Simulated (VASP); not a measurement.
Data:

```xyz
8
Lattice="5.6804 0.0000 0.0000 -2.8402 4.9194 0.0000 0.0000 0.0000 4.5974" Properties=species:S:1:pos:R:3 pbc="T T T"
Ti     2.8402     3.2497     1.1494
Ti    -1.3942     4.0845     3.4481
Ti     1.4460     0.8348     1.1494
Ti     0.0000     1.6696     3.4481
Ti     4.2344     0.8348     1.1494
Ti     1.3942     4.0845     3.4481
Al     0.0000     3.2796     1.1494
Al     2.8402     1.6398     3.4481
```

These are PBEsol GGA, VASP's PBE PAW potentials (set 64) (plane waves; VASP) values and carry that method's errors. Run with 400 eV cut-off, 7×7×8 Γ-centred mesh, tetrahedra with Blöchl corrections, potentials Ti_sv Al.

Q: Tabulate the total density of states (states/eV per cell) against energy (eV; zero at the valence-band maximum or, without a gap, the Fermi level).

A: 
| E (eV) | DOS (states/eV) |
|---|---|
| -9.96 | 0.00 |
| -9.39 | 0.00 |
| -8.81 | 0.00 |
| -8.24 | 0.00 |
| -7.67 | 0.05 |
| -7.20 | 0.60 |
| -6.63 | 1.19 |
| -6.06 | 1.14 |
| -5.49 | 2.83 |
| -4.92 | 0.30 |
| -4.34 | 0.20 |
| -3.77 | 3.31 |
| -3.30 | 3.12 |
| -2.73 | 2.83 |
| -2.16 | 6.50 |
| -1.58 | 11.6 |
| -1.01 | 5.86 |
| -0.44 | 12.7 |
| 0.13 | 2.77 |
The table stops just above the Fermi level because only a few empty bands were computed; the Ti d states go on to higher energies.
Within 2 eV below the Fermi level the largest weight inside VASP's projection spheres is Ti d.

The structure was generated: Ti3Al was put into the D019 type (P6_3/mmc), the structure of its known α2 phase, with a guessed starting cell. It was relaxed first, which changed the volume by -12 %.
